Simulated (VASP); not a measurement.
VASP runs on FePt (L1_0) share one base input (PBE GGA, plane waves, VASP's PBE PAW potentials (set 64)) and change the settings named in each case.

POSCAR:
```
FePt
1.0
  2.6556720000   0.0000000000   0.0000000000
  0.0000000000   2.7381800000   0.0000000000
  0.0000000000   0.0000000000   3.6336920000
Fe Pt
1 1
Cart
  0.0000000000   0.0000000000   0.0000000000
  1.3673550550   1.3690900000   1.8168460000
```

### KPOINTS
```
Automatic mesh
0
Gamma
12 12 9
0 0 0
```

### INCAR
```
SYSTEM = FePt
PREC = Accurate
ENCUT = 400
EDIFF = 1E-6
NELM = 100
ALGO = Normal
LREAL = .FALSE.
LASPH = .TRUE.
ISMEAR = 1
SIGMA = 0.1
GGA = PE
LMAXMIX = 6
ISPIN = 2
MAGMOM = 3.0 0.0
LORBIT = 10
LWAVE = .FALSE.
LCHARG = .FALSE.
ISIF = 2
```

POTCAR, in this order: Fe Pt (PBE.64 set). Program: vasp_std.

| change | E(σ→0) (eV/atom) | pressure (GPa) | largest force (eV/Å) | moment (μB) | −TS (eV) | irreducible k-points |
|---|---|---|---|---|---|---|
| base run | -7.3585 | 13.79 | 0.208 | 3.23 | 0.0000 | 245 |
| KPOINTS 1×1×1 Γ-centred mesh | -9.6895 | 19.76 | 0.072 | 3.98 | 0.0050 | 1 |
| KPOINTS 3×3×2 Γ-centred mesh | -7.3179 | 17.81 | 0.244 | 3.58 | 0.0015 | 8 |
| KPOINTS 4×4×3 Γ-centred mesh | -7.3760 | 14.17 | 0.215 | 3.30 | -0.0030 | 18 |
| KPOINTS 9×9×7 Γ-centred mesh | -7.3597 | 13.57 | 0.206 | 3.21 | 0.0015 | 100 |
| KPOINTS 10×10×8 Γ-centred mesh | -7.3599 | 13.99 | 0.210 | 3.27 | -0.0001 | 180 |
| KPOINTS 14×14×10 Γ-centred mesh | -7.3598 | 13.49 | 0.213 | 3.22 | 0.0008 | 384 |
 Unless said otherwise, spin-orbit coupling is left out, though it shifts the bands of the heavy elements here.

Left out are runs that ran out of time, are held back, or changed the cell or the kind of run, fixed moments of cells without a moment, rows past the twelfth, gaps on odd meshes, pressures of charged cells and columns that move by less than the noise.

The compound is FePt in the L1_0 structure. The cell was not relaxed at this level, it is distorted from the ideal structure. The spin order is the one that the start imposed; others were not tried in this run.
